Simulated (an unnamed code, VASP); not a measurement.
# SnSe2: VASP beside the unnamed code, part 2 of 3

One calculation is typed for both programs; each brings its own data sets. How far apart do they land? The cell is taken from a series of runs on this material, whose earlier steps may have relaxed, scaled, displaced or heated it; both programs get it as it stands.

VASP 6.6.1 and the unnamed code.

So far: Starting point; VASP: zone-centre phonons, LDA.

## 2. VASP: zone-centre phonons, LDA (continued)

Level of this step: LDA; plane waves and PAW (Sn_d, Se) (VASP).

Parts of OUTCAR (step 2):

```text
ion  position               nearest neighbor table
   1  0.000  0.000  0.500-   2 2.68   3 2.68   2 2.68   3 2.68   3 2.68   2 2.68
   2  0.333  0.667  0.598-   1 2.68   1 2.68   1 2.68
   3  0.667  0.333  0.402-   1 2.68   1 2.68   1 2.68

  LATTYP: Found a hexagonal cell.
 ALAT       =     3.7615708424
 C/A-ratio  =     4.2801267546

 Subroutine GETGRP returns: Found 12 space group operations
 (whereof 12 operations were pure point group operations)

The static configuration has the point symmetry D_3d.

 Found     12 irreducible k-points:

   k-points           NKPTS =     12   k-points in BZ     NKDIM =     12   number of bands    NBANDS=     19

   dimension x,y,z NGX =    28 NGY =   28 NGZ =  120
   dimension x,y,z NGXF=    56 NGYF=   56 NGZF=  240

   ENCUT  =  500.0 eV  36.75 Ry    6.06 a.u.   6.86  6.86 29.35*2*pi/ulx,y,z

   NELECT =      26.0000    total number of electrons

 k-points in reciprocal lattice and weights: Automatic mesh
   0.00000000  0.00000000  0.00000000       0.012
   0.11111111  0.00000000  0.00000000       0.074
   0.22222222 -0.00000000  0.00000000       0.074
   0.33333333 -0.00000000  0.00000000       0.074
   0.44444444 -0.00000000  0.00000000       0.074
   0.11111111  0.11111111  0.00000000       0.074
   0.22222222  0.11111111  0.00000000       0.148
   0.33333333  0.11111111  0.00000000       0.148
   0.44444444  0.11111111  0.00000000       0.074
   0.22222222  0.22222222  0.00000000       0.074
   0.33333333  0.22222222  0.00000000       0.148
   0.33333333  0.33333333  0.00000000       0.025

 average (electrostatic) potential at core
       1-108.5972       2 -65.7094       3 -65.7094

  Total        0.3421643      0.3421643      0.3924706     -0.0000000      0.0000000      0.0000000
  in kB        2.7787554      2.7787554      3.1872981     -0.0000000      0.0000000      0.0000000
  external PRESSURE =       2.9149363 kB  Pullay stress =       0.0000000 kB

  energy-cutoff  :      500.00
  volume of cell :      197.29
      direct lattice vectors                 reciprocal lattice vectors
     3.761570842  0.000000000  0.000000000     0.265846382  0.153486480  0.000000000
    -1.880785421  3.257615908  0.000000000     0.000000000  0.306972961  0.000000000
     0.000000000  0.000000000 16.100000002     0.000000000  0.000000000  0.062111801

 POSITION                                       TOTAL-FORCE (eV/Angst)
 -----------------------------------------------------------------------------------
      0.00000      0.00000      8.05000        -0.000000      0.000000      0.000000
     -0.00000      2.17174      9.62091        -0.000000      0.000000      0.128611
      1.88079      1.08587      6.47909         0.000000     -0.000000     -0.128611
 -----------------------------------------------------------------------------------
    total drift:                               -0.000000      0.000000      0.000000

 MACROSCOPIC STATIC DIELECTRIC TENSOR (including local field effects in DFT)
 ------------------------------------------------------
           5.052630    -0.000000     0.000000
          -0.000000     5.052630    -0.000000
           0.000000     0.000000     1.486893
 ------------------------------------------------------

 PIEZOELECTRIC TENSOR (including local field effects)  for field in x, y, z        (C/m^2)
          XX          YY          ZZ          XY          YZ          ZX
  --------------------------------------------------------------------------------
  x     0.00000     0.00000     0.00000     0.00000     0.00000     0.00000
  y     0.00000     0.00000     0.00000     0.00000     0.00000     0.00000
  z     0.00000     0.00000     0.00000     0.00000     0.00000     0.00000

 BORN EFFECTIVE CHARGES (including local field effects) (in |e|, cummulative output)
 ---------------------------------------------------------------------------------
 ion    1
    1     4.90328     0.00000     0.00000
    2     0.00000     4.90328     0.00000
    3     0.00000     0.00000     0.42080
 ion    2
    1    -2.45164     0.00000     0.00000
    2     0.00000    -2.45164     0.00000
    3     0.00000     0.00000    -0.21040
 ion    3
    1    -2.45164     0.00000     0.00000
    2     0.00000    -2.45164     0.00000
    3     0.00000     0.00000    -0.21040

 Eigenvectors and eigenvalues of the dynamical matrix
 ----------------------------------------------------

   1 f  =    7.938241 THz    49.877436 2PiTHz  264.791202 cm-1    32.829910 meV
             X         Y         Z           dx          dy          dz
      0.000000  0.000000  8.050000     0.000000   -0.000000   -0.755765
     -0.000000  2.171744  9.620913     0.000000   -0.000000    0.463044
      1.880785  1.085872  6.479087    -0.000000    0.000000    0.463044

   2 f  =    5.710772 THz    35.881838 2PiTHz  190.490848 cm-1    23.617844 meV
             X         Y         Z           dx          dy          dz
      0.000000  0.000000  8.050000     0.000000   -0.000000    0.000000
     -0.000000  2.171744  9.620913    -0.000000    0.000000    0.707107
      1.880785  1.085872  6.479087    -0.000000    0.000000   -0.707107

   3 f  =    4.620430 THz    29.031017 2PiTHz  154.120950 cm-1    19.108554 meV
             X         Y         Z           dx          dy          dz
      0.000000  0.000000  8.050000     0.754043    0.000001    0.000000
     -0.000000  2.171744  9.620913    -0.464446   -0.000001    0.000000
      1.880785  1.085872  6.479087    -0.464446   -0.000001    0.000000

   4 f  =    4.620430 THz    29.031017 2PiTHz  154.120950 cm-1    19.108554 meV
             X         Y         Z           dx          dy          dz
      0.000000  0.000000  8.050000    -0.000001    0.754043    0.000000
     -0.000000  2.171744  9.620913     0.000001   -0.464446    0.000000
      1.880785  1.085872  6.479087     0.000001   -0.464446    0.000000

   5 f  =    3.404818 THz    21.393105 2PiTHz  113.572516 cm-1    14.081191 meV
             X         Y         Z           dx          dy          dz
      0.000000  0.000000  8.050000    -0.000000   -0.000000   -0.000000
     -0.000000  2.171744  9.620913    -0.707107    0.000000   -0.000000
      1.880785  1.085872  6.479087     0.707107   -0.000000   -0.000000

   6 f  =    3.404818 THz    21.393105 2PiTHz  113.572516 cm-1    14.081191 meV
             X         Y         Z           dx          dy          dz
      0.000000  0.000000  8.050000     0.000000    0.000000    0.000000
     -0.000000  2.171744  9.620913     0.000000    0.707107    0.000000
      1.880785  1.085872  6.479087    -0.000000   -0.707107    0.000000

   7 f/i=    0.002481 THz     0.015590 2PiTHz    0.082762 cm-1     0.010261 meV
             X         Y         Z           dx          dy          dz
      0.000000  0.000000  8.050000     0.000000    0.000000   -0.654843
     -0.000000  2.171744  9.620913     0.000000    0.000000   -0.534406
      1.880785  1.085872  6.479087     0.000000    0.000000   -0.534406

   8 f/i=    0.010686 THz     0.067142 2PiTHz    0.356447 cm-1     0.044194 meV
             X         Y         Z           dx          dy          dz
      0.000000  0.000000  8.050000     0.243580    0.609990    0.000000
     -0.000000  2.171744  9.620913     0.197731    0.495170    0.000000
      1.880785  1.085872  6.479087     0.197731    0.495170    0.000000

   9 f/i=    0.010686 THz     0.067142 2PiTHz    0.356447 cm-1     0.044194 meV
             X         Y         Z           dx          dy          dz
      0.000000  0.000000  8.050000    -0.609990    0.243580    0.000000
     -0.000000  2.171744  9.620913    -0.495170    0.197731    0.000000
      1.880785  1.085872  6.479087    -0.495170    0.197731    0.000000

 MACROSCOPIC STATIC DIELECTRIC TENSOR IONIC CONTRIBUTION
 ------------------------------------------------------
           3.728572    -0.000000    -0.000000
          -0.000000     3.728572    -0.000000
          -0.000000    -0.000000     0.009294
 ------------------------------------------------------

 ELASTIC MODULI CONTR FROM IONIC RELAXATION (kBar)
 Direction    XX          YY          ZZ          XY          YZ          ZX
 --------------------------------------------------------------------------------
 XX         -79.6201    -69.0538   -175.4416      0.0000     23.9481     -0.0000
 YY         -69.0538    -79.6201   -175.4416      0.0000    -23.9481     -0.0000
 ZZ        -175.4416   -175.4416   -414.0575      0.0000      0.0000     -0.0000
 XY           0.0000      0.0000      0.0000     -5.2831     -0.0000     30.2486
 YZ          23.9481    -23.9481      0.0000     -0.0000   -108.5553      0.0000
 ZX          -0.0000     -0.0000     -0.0000     30.2486      0.0000   -173.1878
 --------------------------------------------------------------------------------

 PIEZOELECTRIC TENSOR IONIC CONTR  for field in x, y, z        (C/m^2)
          XX          YY          ZZ          XY          YZ          ZX
  --------------------------------------------------------------------------------
  x    -0.00000    -0.00000    -0.00000     0.00000     0.00000    -0.00000
  y    -0.00000     0.00000     0.00000    -0.00000     0.00000     0.00000
  z     0.00000     0.00000     0.00000     0.00000     0.00000    -0.00000
```

The dielectric response converges more slowly with the mesh than energies do, so tensor and charges may still move on a finer one.

[end of part 2 of 3]

[Lines on the potential files, build, host, timing and source positions are cut from VASP's logs without a mark.]

[Logs are printed without paths, hosts, clocks, repeated set-up lines and the standing remarks that a program may print on its own settings, such as how far it seeks lower states.]

[Hosts, paths, dates, database ids (printed as entryN), source tags and the programs' standing remarks are cut or masked in the printed files.]

[VASP runs that did not converge can be left out without a line of their own.]
